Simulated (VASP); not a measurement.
Consider the following.

```
BiB
1.0
    4.17023     0.00000     0.00000
   -2.08512     3.61153     0.00000
    0.00000     0.00000    16.00000
B Bi
1 1
Direct
  0.66667   0.33333   0.50000
  0.33333   0.66667   0.50000
```

Method: r2SCAN meta-GGA, VASP's PBE PAW potentials (set 64) (plane waves; VASP 6.6.1). Run with 520 eV cut-off, 9×9×1 Γ-centred mesh, first-order Methfessel-Paxton smearing of 0.10 eV, potentials B Bi_d.

The cell holds a wide vacuum, so values per volume refer to the whole cell.

Question: The ions and cell shape at fixed volume are relaxed. Predict the relaxed structure.

Answer: 
```
BiB
1.0
    3.85895     0.00000     0.00000
   -1.92947     3.34195     0.00000
    0.00000     0.00000    18.68544
B Bi
1 1
Cartesian
  1.92948   1.11398   9.34272
  0.00000   2.22797   9.34272
```

Question: How much energy does the relaxation gain?

Answer: The energy (σ→0) changes by -196.7 meV/atom, in 5 ionic steps.

| step | E(σ→0) (eV) | max force (eV/Å) | pressure (GPa) | volume (Å³) |
|---|---|---|---|---|
| 1 | -62.8961 | 0.000 | -2.08 | 240.97 |
| 2 | -63.1725 | 0.000 | -1.24 | 240.97 |
| 3 | -63.2895 | 0.000 | -0.07 | 240.97 |
| 4 | -63.2896 | 0.000 | 0.00 | 240.97 |
| 5 | -63.2896 | 0.000 | -0.01 | 240.97 |

The cell is a hypothetical flat honeycomb sheet with vacuum. Symmetry keeps the forces at zero and the sheet flat, so buckling wasn't tested. Only the in-plane lattice relaxes; the vacuum grows merely to keep the cell's volume fixed.
